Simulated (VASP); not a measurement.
Given:

```
CoGa
1.0
    2.83484     0.00000     0.00000
    0.00000     2.83484     0.00000
    0.00000     0.00000     2.83484
Ga Co
1 1
Direct
  0.50000   0.50000   0.50000
  0.00000   0.00000   0.00000
```

This cell is already compressed: its computed pressure is 9.9 GPa. The numbers are results of PBE GGA, VASP's PBE PAW potentials (set 64) (plane waves; VASP), not measurements. Settings: 500 eV cut-off, 13×13×13 Γ-centred mesh, first-order Methfessel-Paxton smearing of 0.10 eV, potentials Ga_d Co.

Energy and stress use the plane-wave basis of the starting cell.

Question: The ions, cell shape and volume at an external pressure of 20.0 GPa are relaxed. Predict the relaxed structure.

Answer: 
```
CoGa
1.0
    2.79679     0.00000     0.00000
    0.00000     2.79679     0.00000
    0.00000     0.00000     2.79679
Ga Co
1 1
Direct
  0.50000   0.50000   0.50000
  0.00000   0.00000   0.00000
```
Space group Pm-3m (221), at a tolerance of 0.03 Å.

Question: How do energy and volume change from the first to the last step?

Answer: The energy (σ→0) changes by +41.5 meV/atom and the volume by -4.0 %, in 3 ionic steps.

The compound is CoGa in the CsCl type structure. This run relaxes it under an external pressure of 20 GPa. Symmetry was kept, so distortions that lower it aren't found. The run is not spin-polarised, so no magnetic state was tried.
